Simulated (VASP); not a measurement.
A VASP calculation is set up with these files.

**KPOINTS**
```
Automatic mesh
0
Gamma
5 5 3
0 0 0
```

File POSCAR:
```
SnS2
1
    1.8615000000    -3.2242130000     0.0000000000
    1.8615000000     3.2242130000     0.0000000000
    0.0000000000     0.0000000000     6.0180000000
Sn S
1 2
Direct
  0.0000000000   0.0000000000   0.0000000000
  0.3333330000   0.6666670000   0.2500000000
  0.6666670000   0.3333330000   0.7500000000
```

INCAR:
```
SYSTEM = SnS2
PREC = Accurate
ENCUT = 400
EDIFF = 1E-6
NELM = 100
ALGO = Normal
LREAL = .FALSE.
LASPH = .TRUE.
ISMEAR = 0
SIGMA = 0.05
GGA = PE
LMAXMIX = 4
LWAVE = .FALSE.
LCHARG = .FALSE.
ISIF = 2
NBANDS = 12
```

POTCAR, in this order: Sn_d S (PBE.64 set). Program: vasp_std.

The run wrote:

standard output:
```
 POSCAR found type information on POSCAR SnS
 POSCAR found :  2 types and       3 ions
 Reading from existing POTCAR
 Reading from existing POTCAR
 LDA part: xc-table for (Slater+PW92), standard interpolation

 -----------------------------------------------------------------------------
|                                                                             |
|     EEEEEEE  RRRRRR   RRRRRR   OOOOOOO  RRRRRR      ###     ###     ###     |
|     E        R     R  R     R  O     O  R     R     ###     ###     ###     |
|     E        R     R  R     R  O     O  R     R     ###     ###     ###     |
|     EEEEE    RRRRRR   RRRRRR   O     O  RRRRRR       #       #       #      |
|     E        R   R    R   R    O     O  R   R                               |
|     E        R    R   R    R   O     O  R    R      ###     ###     ###     |
|     EEEEEEE  R     R  R     R  OOOOOOO  R     R     ###     ###     ###     |
|                                                                             |
|     The number of bands is not sufficient to hold all electrons. I am       |
|     sorry, but this calculation does not make sense. If you want to         |
|     calculate only selected states, you need to set either EFERMI or        |
|     EREF. EREF specifies around which energy states are supposed to be      |
|     calculated.                                                             |
|     I found NBANDS = 12, NELECT = 26.                                       |
|                                                                             |
|       ---->  I REFUSE TO CONTINUE WITH THIS SICK JOB ... BYE!!! <----       |
|                                                                             |
 -----------------------------------------------------------------------------
```

Q: From input and log, find the fault in this run and mend it.

A: The cause: NBANDS is too small to hold all electrons. VASP stops with an error: The number of bands is not sufficient to hold all electrons. I am sorry, but this calculation does not make sense. If you want to calculate only selected states, you need to set either EFERMI or EREF. EREF specifies around which energy states are supposed to be calculated. I found NBANDS = 12, NELECT = 26. ----> I REFUSE TO CONTINUE WITH THIS SICK JOB ... BYE!!! <---- To mend it, remove NBANDS.

The mended run (PBE GGA, plane waves, VASP's PBE PAW potentials (set 64)) converges, and its OSZICAR ends with
```
   1 F= -.13158627E+02 E0= -.13158627E+02  d E =-.156394E-12
```

The compound is SnS2 in the 1T layered structure. The cell was not relaxed at this level.
